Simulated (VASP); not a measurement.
All values below come from PBE GGA with D4 dispersion, VASP's PBE PAW potentials (set 64) (plane waves; VASP 6.6.1).

VASP ran on this input.

### INCAR
```
LWAVE = .FALSE.
LCHARG = .FALSE.
SIGMA = 0.05   # width (eV)
ENCUT = 520
LASPH = .TRUE.   # aspherical one-centre terms
GGA = PE   # PBE
EDIFF = 1E-7   # SCF stop (eV)
LREAL = .FALSE.   # projection in real space or not
ALGO = Normal   # blocked Davidson
PREC = Accurate
SYSTEM = NaF
ISIF = 2   # forces and stress, cell fixed
ISMEAR = 0   # Gaussian
IVDW = 13   # D4
NELM = 100   # most electronic steps
```

File KPOINTS:
```
Automatic mesh
0
Gamma
10 10 10
0 0 0
```

POSCAR:
```
NaF
2.35890
  0.0000000000   0.9999997943   0.9999997943
  0.9999997943   0.0000000000   0.9999997943
  0.9999997943   0.9999997943   0.0000000000
Na F
1 1
Cart
  0.0000000000   0.0000000000   0.0000000000
  0.9999997943   0.9999997943   0.9999997943
```

POTCAR, in this order: Na_pv F (PBE.64 set). Program: vasp_std.

Estimate the energy per atom (σ→0), dispersion energy, pressure, band gap (on the k-mesh).

The energy per atom (σ→0) comes out as -418.1 kJ/mol of atoms and the dispersion energy is -0.098 eV. The band gap (on the k-mesh) is 6.02 eV and the pressure is -1.25 GPa.

### OSZICAR
```
...
DAV:   8    -0.856838777888E+01   -0.13557E-02   -0.30460E-02  1037   0.458E+00    0.128E-01
DAV:   9    -0.856936846883E+01   -0.98069E-03   -0.47594E-03  1166   0.734E-01    0.104E-01
DAV:  10    -0.856923386296E+01    0.13461E-03   -0.76505E-04  1070   0.372E-01    0.971E-03
DAV:  11    -0.856923196368E+01    0.18993E-05   -0.19075E-05  1160   0.994E-02    0.370E-03
DAV:  12    -0.856923221331E+01   -0.24963E-06   -0.17400E-06  1067   0.259E-02    0.171E-03
DAV:  13    -0.856923193529E+01    0.27803E-06   -0.28758E-07  1085   0.612E-03    0.453E-04
DAV:  14    -0.856923190444E+01    0.30847E-07   -0.21185E-08   616   0.316E-03
   1 F= -.86668757E+01 E0= -.86668757E+01  d E =-.174716E-10
```

The compound is NaF in the rock salt structure. This cell is one point of a volume scan, at 1.03 of the reference volume.
